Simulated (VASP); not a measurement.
OSZICAR of a VASP run on WC (wc):

OSZICAR:
```
       N       E                     dE             d eps       ncg     rms          rms(c)
DAV:   1     0.122422140232E+03    0.12242E+03   -0.10967E+04  4914   0.176E+03
DAV:   2    -0.234879709985E+02   -0.14591E+03   -0.14204E+03  5704   0.417E+02
DAV:   3    -0.277064110926E+02   -0.42184E+01   -0.41815E+01  5854   0.645E+01
DAV:   4    -0.277454588796E+02   -0.39048E-01   -0.39030E-01  5454   0.672E+00
DAV:   5    -0.277457521767E+02   -0.29330E-03   -0.29329E-03  5709   0.608E-01    0.370E+01
DAV:   6    -0.247553873140E+02    0.29904E+01   -0.90959E+00  5519   0.315E+01    0.106E+01
DAV:   7    -0.246828138956E+02    0.72573E-01   -0.39343E-01  5054   0.595E+00    0.714E+00
DAV:   8    -0.246501356886E+02    0.32678E-01   -0.57707E-02  5449   0.208E+00    0.910E-01
DAV:   9    -0.246490328707E+02    0.11028E-02   -0.39145E-03  5234   0.442E-01    0.122E-01
DAV:  10    -0.246489347311E+02    0.98140E-04   -0.21103E-04  5624   0.204E-01    0.647E-02
DAV:  11    -0.246489335382E+02    0.11929E-05   -0.20290E-05  5469   0.398E-02    0.912E-03
DAV:  12    -0.246489329557E+02    0.58246E-06   -0.31219E-06  5069   0.169E-02
   1 F= -.22214353E+02 E0= -.22214374E+02  d E =-.222144E+02
```

Q: Which electronic solver shows in the log?

A: It is blocked Davidson (ALGO = Normal, or the opening steps of other solvers). The INCAR had ALGO = Normal.

Q: Can the final energy be trusted as converged?

A: The calculation finished and met its thresholds. It stopped with EDIFF = 1E-6, NELM = 100, NSW = 40 and EDIFFG = -0.02 after 1 ionic step (LDA (Ceperley-Alder, Perdew-Zunger), plane waves, VASP's LDA PAW potentials (set 64)).

The compound is WC in the wc structure. This run is a relaxation under an external pressure of 20 GPa (PSTRESS = 200), so F and E0 in the last line are enthalpies: they include the pV term, which is why they lie above the last electronic energy of -24.6489 eV.
